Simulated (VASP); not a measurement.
# 1T-PtS2 monolayer and its bilayer, part 3 of 5

Aim: relax 1T-PtS2 monolayer, place its levels against the vacuum, then find how two sheets stack and bind.

VASP 6.6.1, plane waves and PAW; the level of theory is named at each step.

So far. Step 6 (The slab in a field, field 0.1): Energy at zero smearing: -16.28067 eV.

### Step 7. With spin-orbit coupling

This step: PBE with D3(BJ), spin-orbit coupling; plane waves and PAW (Pt, S) (VASP 6.6.1).

For heavy elements spin-orbit coupling shifts the highest filled levels.

Contents of INCAR:

```
SYSTEM = PtS2
PREC = Normal
ENCUT = 350
EDIFF = 1E-06
NELM = 120
ISMEAR = 0
SIGMA = 0.03
LREAL = .FALSE.
ALGO = Fast
GGA = PE
IVDW = 12
LNONCOLLINEAR = .TRUE.
MAGMOM = 0 0 0 0 0 0 0 0 0
NBANDS = 34
GGA_COMPAT = .FALSE.
LASPH = .TRUE.
LSORBIT = .TRUE.
LMAXMIX = 4
LWAVE = .FALSE.
LCHARG = .FALSE.
KPAR = 4
IDIPOL = 3
LDIPOL = .TRUE.
DIPOL = 0.5 0.5 0.5
```

Contents of POSCAR:

```
PtS2
1.0
    3.5331162050      0.0000000000      0.0000000000
   -1.7665581025      3.0597683881      0.0000000000
    0.0000000000      0.0000000000     22.0000000000
Pt S
1 2
Direct
    0.0000000000      0.0000000000      0.5000000000
    0.3333333333      0.6666666667      0.4434817369
    0.6666666667      0.3333333333      0.5565182631
```

Contents of KPOINTS:

```
Automatic mesh
0
Gamma
12 12 1
0 0 0
```

Contents of KPOINTS_OPT:

```
Line mode
14
Line-mode
Reciprocal
  0.00000000   0.00000000   0.00000000 GAMMA
  0.50000000   0.00000000   0.00000000 M

  0.50000000   0.00000000   0.00000000 M
  0.33333333   0.33333333   0.00000000 K

  0.33333333   0.33333333   0.00000000 K
  0.00000000   0.00000000   0.00000000 GAMMA
```

Potentials, in the order of the species: Pt and S (PBE family, release 64).

Run with:

```console
$ mpirun -np 4 vasp_ncl
```

The program printed:

```text
[... set-up lines as in an earlier step ...]
 entering main loop
       N       E                     dE             d eps       ncg     rms          rms(c)
DAV:   1     0.151784362220E+03    0.15178E+03   -0.61331E+03  1324   0.704E+02
DAV:   2     0.159860835101E+01   -0.15019E+03   -0.13874E+03  1886   0.170E+02
DAV:   3    -0.167916057910E+02   -0.18390E+02   -0.18118E+02  1612   0.682E+01
DAV:   4    -0.172484525123E+02   -0.45685E+00   -0.45541E+00  1716   0.123E+01
DAV:   5    -0.172570963599E+02   -0.86438E-02   -0.86371E-02  1708   0.173E+00    0.196E+01
RMM:   6    -0.160373636082E+02    0.12197E+01   -0.70070E+00  1428   0.150E+01    0.119E+01
RMM:   7    -0.158638701563E+02    0.17349E+00   -0.82245E-01  1353   0.606E+00    0.580E+00
RMM:   8    -0.158390107218E+02    0.24859E-01   -0.52895E-02  1471   0.163E+00    0.195E+00
RMM:   9    -0.158341144287E+02    0.48963E-02   -0.40071E-02  1555   0.114E+00    0.274E-01
RMM:  10    -0.158349864725E+02   -0.87204E-03   -0.68799E-03  1768   0.499E-01    0.146E-01
RMM:  11    -0.158351908450E+02   -0.20437E-03   -0.14317E-03  1791   0.215E-01    0.650E-02
RMM:  12    -0.158352478561E+02   -0.57011E-04   -0.15655E-04  1573   0.806E-02    0.367E-02
RMM:  13    -0.158352455791E+02    0.22771E-05   -0.40504E-05  1696   0.392E-02    0.207E-02
RMM:  14    -0.158352527557E+02   -0.71766E-05   -0.13736E-05  1702   0.195E-02    0.918E-03
RMM:  15    -0.158352572697E+02   -0.45140E-05   -0.17253E-06  1268   0.793E-03    0.311E-03
RMM:  16    -0.158352595788E+02   -0.23091E-05   -0.27745E-07  1089   0.344E-03    0.246E-03
RMM:  17    -0.158352622546E+02   -0.26759E-05   -0.25188E-07  1103   0.281E-03    0.608E-04
RMM:  18    -0.158352629751E+02   -0.72052E-06   -0.47135E-08   947   0.147E-03
   1 F= -.16667266E+02 E0= -.16667266E+02  d E =-.643952E-13  mag=     0.0000    -0.0000    -0.0000
 Start KPOINTS_OPT (optional k-point list driver)
k-point batch [1-19\42]
       N       E                     dE             ncg
DAV:   1    -0.160623916515E+03   -0.70167E+04     1300
DAV:   2    -0.310406432711E+04   -0.29434E+04     1900
DAV:   3    -0.344774011657E+04   -0.34368E+03     1624
DAV:   4    -0.345578284368E+04   -0.80427E+01     1638
DAV:   5    -0.345594685478E+04   -0.16401E+00     1764
DAV:   6    -0.345595225619E+04   -0.54014E-02     1732
DAV:   7    -0.345595245301E+04   -0.19682E-03     1762
DAV:   8    -0.345595246550E+04   -0.12493E-04     1640
DAV:   9    -0.345595246580E+04   -0.29956E-06     1238
[...]
k-point batch [39-42\42]
       N       E                     dE             ncg
DAV:   1     0.766904278962E+04   -0.12507E+03      272
DAV:   2     0.709919166260E+04   -0.56985E+03      350
DAV:   3     0.700898827255E+04   -0.90203E+02      354
DAV:   4     0.700635792925E+04   -0.26303E+01      358
DAV:   5     0.700628215012E+04   -0.75779E-01      390
DAV:   6     0.700628047885E+04   -0.16713E-02      400
DAV:   7     0.700628046205E+04   -0.16802E-04      398
DAV:   8     0.700628046177E+04   -0.28227E-06      358
```

Elapsed: 74 s, on 4 MPI ranks of AMD EPYC 7R43, shared host; peak memory 1.7 GiB; 4.9 min of CPU time.

OUTCAR, selected parts (step 7):

```text
   k-points           NKPTS =     19   k-points in BZ     NKDIM =     19   number of bands    NBANDS=     34

   NELECT =      22.0000    total number of electrons

 dipolmoment           0.000000      0.000000     -0.000000 electrons x Angstroem

 E-fermi :  -3.3040

 k-point     1 :       0.0000    0.0000    0.0000
  band No.  band energies     occupation
    ...
     18      -4.2548      1.00000
     19      -3.8579      1.00000
     20      -3.8579      1.00000
     21      -3.6524      1.00000
     22      -3.6524      1.00000
     23      -0.3798      0.00000
     24      -0.3798      0.00000
     25      -0.1325      0.00000
     26      -0.1325      0.00000
     27       1.9180      0.00000
    ...

 Edisp (eV)   -0.83200

  Total       0.07075     0.07075     0.00979    -0.00000     0.00000     0.00000
  in kB       0.47661     0.47661     0.06596    -0.00000     0.00000     0.00000
  external pressure =        0.34 kB  Pullay stress =        0.00 kB

 POSITION                                       TOTAL-FORCE (eV/Angst)
 -----------------------------------------------------------------------------------
      0.00000      0.00000     11.00000        -0.000000      0.000000      0.000000
     -0.00000      2.03985      9.75660         0.000000     -0.000000     -0.041206
      1.76656      1.01992     12.24340        -0.000000      0.000000      0.041206
 -----------------------------------------------------------------------------------
    total drift:                                0.000000      0.000000     -0.000000

  FREE ENERGIE OF THE ION-ELECTRON SYSTEM (eV)
  ---------------------------------------------------
  free  energy   TOTEN  =       -16.6672655177 eV

  energy  without entropy=      -16.6672655177  energy(sigma->0) =      -16.66726552

 vacuum level on the upper side and lower side of the slab         2.545         2.545

 Spin-Orbit-Coupling matrix elements
 Ion:    1  E_soc:     -0.7741535
 Ion:    2  E_soc:      0.0008559
 Ion:    3  E_soc:      0.0008559

[... 7 parts as in an earlier step ...]

[... 8 further parts left out ...]
```

This step gave:

```yaml
electronic_cycles: 18
free_energy_toten: -16.67 eV
fermi_energy: -3.304 eV
least_gap_on_mesh_and_path: 1.770 eV
least_direct_gap_on_mesh_and_path: 1.850 eV
dipole_moment: 0, 0, 0 e·Å
```

On-site spin-orbit energy by atom:

```tsv
atom	on-site spin-orbit energy (eV)
Pt1	-0.774
S2	0.001
S3	0.001
```

The electronic bands at the labelled points (eV, zero at the valence-band top; v1 is the highest filled band, c1 the lowest empty one):

```tsv
point	v4	v3	v2	v1	c1	c2	c3	c4
Γ	-0.41	-0.41	-0.20	-0.20	3.07	3.07	3.32	3.32
0.46 of the way	-0.32	-0.32	-0.08	-0.08	1.77	1.77	2.77	2.77
M	-1.51	-1.51	-1.50	-1.50	2.79	2.79	3.04	3.04
0.46 of the way	-1.22	-1.22	-0.80	-0.80	2.30	2.30	2.71	2.71
K	-0.86	-0.86	-0.65	-0.65	2.10	2.10	2.19	2.19
0.46 of the way	-0.72	-0.72	-0.02	-0.02	1.97	1.97	2.30	2.30
Γ	-0.41	-0.41	-0.20	-0.20	3.07	3.07	3.32	3.32
```

The path shows an indirect gap of 1.77 eV (valence top between Γ and M, conduction bottom between Γ and M). The least direct gap is 1.85 eV.

### Step 8. A rigid stacking

This step: PBE with D3(BJ); plane waves and PAW (Pt, S) (VASP 6.6.1).

System of this step: bilayer of 1T-PtS2 monolayer. The cell holds 6 atoms: 2 Pt and 4 S. Its edges and angles: a = 3.533 Å, b = 3.533 Å, c = 25.074 Å, α = 90.0°, β = 90.0°, γ = 120.0°. upper sheet same orientation, shifted by (0.00, 0.00). Vacuum lies along c.

Two rigid sheets are set at a typed distance in several high-symmetry stackings, to find where to start. The upper sheet is shifted or turned in the plane and never flipped over.

Contents of INCAR:

```
SYSTEM = PtS2
PREC = Normal
ENCUT = 350
EDIFF = 1E-05
NELM = 120
ISMEAR = 0
SIGMA = 0.03
LREAL = .FALSE.
ALGO = Fast
GGA = PE
IVDW = 12
NBANDS = 28
LASPH = .TRUE.
LORBIT = 11
LWAVE = .FALSE.
LCHARG = .FALSE.
KPAR = 4
IDIPOL = 3
LDIPOL = .TRUE.
DIPOL = 0.5 0.5 0.5
```

Contents of POSCAR:

```
PtS2
1.0
    3.5331162050      0.0000000000      0.0000000000
   -1.7665581025      3.0597683881      0.0000000000
    0.0000000000      0.0000000000     25.0736071528
Pt S
2 4
Direct
    0.0000000000      0.0000000000      0.3885919500
    0.0000000000      0.0000000000      0.6114080500
    0.3333333300      0.6666666700      0.3390018800
    0.6666666700      0.3333333300      0.4381820100
    0.3333333300      0.6666666700      0.5618179900
    0.6666666700      0.3333333300      0.6609981200
```

KPOINTS is that of step 7.

Run with:

```console
$ mpirun -np 4 vasp_std
```

The program printed:

```text
[banner, memory and clock lines left out]
running    4 mpi-ranks, on    1 nodes
 distrk:  each k-point on    1 cores,    4 groups
 distr:  one band on    1 cores,    1 groups

 POSCAR found type information on POSCAR PtS
 POSCAR found :  2 types and       6 ions
 LDA part: xc-table for (Slater+PW92), standard interpolation
 POSCAR, INCAR and KPOINTS ok, starting setup
 FFT: planning ... GRIDC
 FFT: planning ... GRID_SOFT
 FFT: planning ... GRID
 WAVECAR not read
 entering main loop
       N       E                     dE             d eps       ncg     rms          rms(c)
DAV:   1     0.288082799330E+03    0.28808E+03   -0.14463E+04  1064   0.932E+02
DAV:   2    -0.471435458724E+01   -0.29280E+03   -0.28444E+03  1460   0.216E+02
DAV:   3    -0.327960786474E+02   -0.28082E+02   -0.27597E+02  1284   0.754E+01
DAV:   4    -0.335922235288E+02   -0.79614E+00   -0.79130E+00  1372   0.139E+01
DAV:   5    -0.336118355377E+02   -0.19612E-01   -0.19601E-01  1348   0.218E+00    0.252E+01
RMM:   6    -0.312683429233E+02    0.23435E+01   -0.14762E+01  1096   0.184E+01    0.150E+01
RMM:   7    -0.309553594811E+02    0.31298E+00   -0.19541E+00  1076   0.797E+00    0.611E+00
RMM:   8    -0.308718656568E+02    0.83494E-01   -0.21371E-01  1154   0.266E+00    0.895E-01
RMM:   9    -0.308781041424E+02   -0.62385E-02   -0.11213E-01  1174   0.147E+00    0.318E-01
RMM:  10    -0.308779128365E+02    0.19131E-03   -0.12938E-02  1235   0.680E-01    0.243E-01
RMM:  11    -0.308782261364E+02   -0.31330E-03   -0.41905E-03  1510   0.309E-01    0.185E-01
RMM:  12    -0.308778485884E+02    0.37755E-03   -0.18471E-03  1144   0.201E-01    0.105E-01
RMM:  13    -0.308778446422E+02    0.39463E-05   -0.20448E-04  1209   0.693E-02    0.837E-02
RMM:  14    -0.308778248941E+02    0.19748E-04   -0.28454E-05   838   0.314E-02    0.600E-02
RMM:  15    -0.308778224260E+02    0.24681E-05   -0.40215E-05   907   0.272E-02
   1 F= -.32840613E+02 E0= -.32840613E+02  d E =-.697994E-15
```

Wall time 16 s (4 MPI ranks); peak memory 0.76 GiB; 61 s of CPU time.

OUTCAR, selected parts (step 8):

```text
   k-points           NKPTS =     19   k-points in BZ     NKDIM =     19   number of bands    NBANDS=     28

   ENCUT  =  350.0 eV  25.72 Ry    5.07 a.u.   5.39  5.39 38.25*2*pi/ulx,y,z

   NELECT =      44.0000    total number of electrons

 E-fermi :  -0.8528

 k-point     1 :       0.0000    0.0000    0.0000
  band No.  band energies     occupation
    ...
     18      -1.6600      2.00000
     19      -1.6600      2.00000
     20      -1.6131      2.00000
     21      -1.6131      2.00000
     22      -1.4713      2.00000
     23       1.7942      0.00000
     24       1.7942      0.00000
     25       1.9070      0.00000
     26       1.9070      0.00000
     27       4.1319      0.00000
    ...

 Edisp (eV)   -1.96279

  Total      -0.00809    -0.00809    -0.84914    -0.00000     0.00000    -0.00000
  in kB      -0.04781    -0.04781    -5.01912    -0.00000     0.00000    -0.00000
  external pressure =       -1.70 kB  Pullay stress =        0.00 kB

 POSITION                                       TOTAL-FORCE (eV/Angst)
 -----------------------------------------------------------------------------------
      0.00000      0.00000      9.74340        -0.000000      0.000000      0.132719
      0.00000      0.00000     15.33021        -0.000000      0.000000     -0.132719
     -0.00000      2.03985      8.50000        -0.000000      0.000000     -0.016501
      1.76656      1.01992     10.98680        -0.000000     -0.000000      0.025807
     -0.00000      2.03985     14.08680         0.000000     -0.000000     -0.025807
      1.76656      1.01992     16.57361         0.000000      0.000000      0.016501
 -----------------------------------------------------------------------------------
    total drift:                                0.000000      0.000000     -0.000000

  FREE ENERGIE OF THE ION-ELECTRON SYSTEM (eV)
  ---------------------------------------------------
  free  energy   TOTEN  =       -32.8406128647 eV

  energy  without entropy=      -32.8406128647  energy(sigma->0) =      -32.84061286

 vacuum level on the upper side and lower side of the slab         4.870         4.870

[... 2 parts as in an earlier step ...]

[... 14 further parts left out ...]
```

Numbers from this step:

| Quantity | Value |
| --- | --- |
| electronic cycles | 15 |
| electrons | 44 |
| free energy (TOTEN) | -32.84 eV |
| Fermi energy | -0.8528 eV |
| gap on the k-mesh | 1.287 eV |
| least direct gap on the k-mesh | 1.571 eV |

Force by atom:

```tsv
atom	x (eV/Å)	y (eV/Å)	z (eV/Å)	size
Pt1	0.000	0.000	0.133	0.133
Pt2	0.000	0.000	-0.133	0.133
S3	0.000	0.000	-0.017	0.017
S4	0.000	0.000	0.026	0.026
S5	0.000	0.000	-0.026	0.026
S6	0.000	0.000	0.017	0.017
```

Energy at zero smearing: -32.84061 eV.

### Step 9. A rigid stacking

INCAR is that of step 8.

Contents of POSCAR:

```
PtS2
1.0
    3.5331162050      0.0000000000      0.0000000000
   -1.7665581025      3.0597683881      0.0000000000
    0.0000000000      0.0000000000     25.0736071528
Pt S
2 4
Direct
    0.0000000000      0.0000000000      0.3885919500
    0.3333333300      0.6666666700      0.6114080500
    0.3333333300      0.6666666700      0.3390018800
    0.6666666700      0.3333333300      0.4381820100
    0.6666666700      0.3333333300      0.5618179900
    0.0000000000      1.0000000000      0.6609981200
```

KPOINTS is that of step 8.

Run with:

```console
$ mpirun -np 4 vasp_std
```

The program printed:

```text
[... set-up lines as in an earlier step ...]
 entering main loop
       N       E                     dE             d eps       ncg     rms          rms(c)
DAV:   1     0.287450553151E+03    0.28745E+03   -0.14490E+04  1064   0.932E+02
DAV:   2    -0.438253089982E+01   -0.29183E+03   -0.28281E+03  1456   0.216E+02
DAV:   3    -0.326054962785E+02   -0.28223E+02   -0.27672E+02  1284   0.752E+01
DAV:   4    -0.334133342482E+02   -0.80784E+00   -0.79612E+00  1400   0.138E+01
[...]
RMM:  12    -0.307335820558E+02    0.10635E-03   -0.89167E-04  1179   0.161E-01    0.917E-02
RMM:  13    -0.307335919102E+02   -0.98544E-05   -0.18614E-04  1244   0.761E-02    0.572E-02
RMM:  14    -0.307335911624E+02    0.74778E-06   -0.43202E-05   898   0.366E-02
   1 F= -.32691767E+02 E0= -.32691767E+02  d E =-.377649E-15
```

Elapsed: 16 s, on 4 MPI ranks; peak memory 0.77 GiB.

Parts of OUTCAR (step 9):

```text
 Edisp (eV)   -1.95818

  Total       0.14844     0.14844     0.83551    -0.00000     0.00000    -0.00000
  in kB       0.87743     0.87743     4.93855    -0.00000     0.00000    -0.00000
  external pressure =        2.23 kB  Pullay stress =        0.00 kB

 POSITION                                       TOTAL-FORCE (eV/Angst)
 -----------------------------------------------------------------------------------
      0.00000      0.00000      9.74340        -0.000000      0.000000     -0.017128
     -0.00000      2.03985     15.33021         0.000000     -0.000000      0.017128
     -0.00000      2.03985      8.50000         0.000000      0.000000      0.002740
      1.76656      1.01992     10.98680        -0.000000      0.000000     -0.296158
      1.76656      1.01992     14.08680         0.000000      0.000000      0.296158
      0.00000      0.00000     16.57361         0.000000      0.000000     -0.002740
 -----------------------------------------------------------------------------------
    total drift:                               -0.000003     -0.000001     -0.000202

  FREE ENERGIE OF THE ION-ELECTRON SYSTEM (eV)
  ---------------------------------------------------
  free  energy   TOTEN  =       -32.6917674607 eV

  energy  without entropy=      -32.6917674607  energy(sigma->0) =      -32.69176746

[... 2 parts as in an earlier step ...]

[... 1 further part left out ...]
[key lines of the parts left out:]
E-fermi :  -0.6299
```

Energy at zero smearing: -32.69177 eV.

### Step 10. A rigid stacking

INCAR is that of step 9.

Contents of POSCAR:

```
PtS2
1.0
    3.5331162050      0.0000000000      0.0000000000
   -1.7665581025      3.0597683881      0.0000000000
    0.0000000000      0.0000000000     25.0736071528
Pt S
2 4
Direct
    0.0000000000      0.0000000000      0.3885919500
    0.6666666700      0.3333333300      0.6114080500
    0.3333333300      0.6666666700      0.3390018800
    0.6666666700      0.3333333300      0.4381820100
    1.0000000000      0.0000000000      0.5618179900
    0.3333333300      0.6666666700      0.6609981200
```

KPOINTS is that of step 9.

Run with:

```console
$ mpirun -np 4 vasp_std
```

The program printed:

```text
[... set-up lines as in an earlier step ...]
 entering main loop
       N       E                     dE             d eps       ncg     rms          rms(c)
DAV:   1     0.287131643175E+03    0.28713E+03   -0.14481E+04  1064   0.932E+02
DAV:   2    -0.476985871087E+01   -0.29190E+03   -0.28253E+03  1472   0.216E+02
DAV:   3    -0.327717606250E+02   -0.28002E+02   -0.27369E+02  1244   0.751E+01
DAV:   4    -0.335843925018E+02   -0.81263E+00   -0.80771E+00  1412   0.140E+01
[...]
RMM:  13    -0.308668317773E+02    0.15811E-04   -0.17054E-04  1195   0.703E-02    0.862E-02
RMM:  14    -0.308668203678E+02    0.11409E-04   -0.34109E-05   874   0.327E-02    0.644E-02
RMM:  15    -0.308668195655E+02    0.80225E-06   -0.26275E-05   769   0.243E-02
   1 F= -.32828665E+02 E0= -.32828665E+02  d E =-.844994E-17
```

The job ended after 24 s (4 MPI ranks; peak memory 0.75 GiB).

From OUTCAR (step 10):

```text
 Edisp (eV)   -1.96185

  Total      -0.08322    -0.08322    -0.60315     0.00000    -0.00000     0.00000
  in kB      -0.49188    -0.49188    -3.56511     0.00000    -0.00000     0.00000
  external pressure =       -1.52 kB  Pullay stress =        0.00 kB

 POSITION                                       TOTAL-FORCE (eV/Angst)
 -----------------------------------------------------------------------------------
      0.00000      0.00000      9.74340         0.000000      0.000000      0.078079
      1.76656      1.01992     15.33021        -0.000000      0.000000     -0.078079
     -0.00000      2.03985      8.50000        -0.000000      0.000000     -0.005029
      1.76656      1.01992     10.98680        -0.000000      0.000000      0.013771
      0.00000      0.00000     14.08680         0.000000      0.000000     -0.013771
     -0.00000      2.03985     16.57361         0.000000      0.000000      0.005029
 -----------------------------------------------------------------------------------
    total drift:                                0.000004     -0.000002      0.000449

  FREE ENERGIE OF THE ION-ELECTRON SYSTEM (eV)
  ---------------------------------------------------
  free  energy   TOTEN  =       -32.8286646021 eV

  energy  without entropy=      -32.8286646021  energy(sigma->0) =      -32.82866460

[... 2 parts as in an earlier step ...]

[... 1 further part left out ...]
[key lines of the parts left out:]
E-fermi :  -0.8564
```

Energy at zero smearing: -32.82866 eV.

(Continued in part 4 of 5.)

[Lines on the potential files, build, host, timing and source positions are cut from VASP's logs without a mark.]

[Logs are printed without paths, hosts, clocks, repeated set-up lines and the standing remarks that a program may print on its own settings, such as how far it seeks lower states.]

[Hosts, paths, dates, database ids (printed as entryN), source tags and the programs' standing remarks are cut or masked in the printed files.]

[Runs that stopped without an error message from VASP are left out.]

[In band tables of VASP the shares of atoms and orbitals are scaled to a sum of 1 inside the atoms' spheres.]
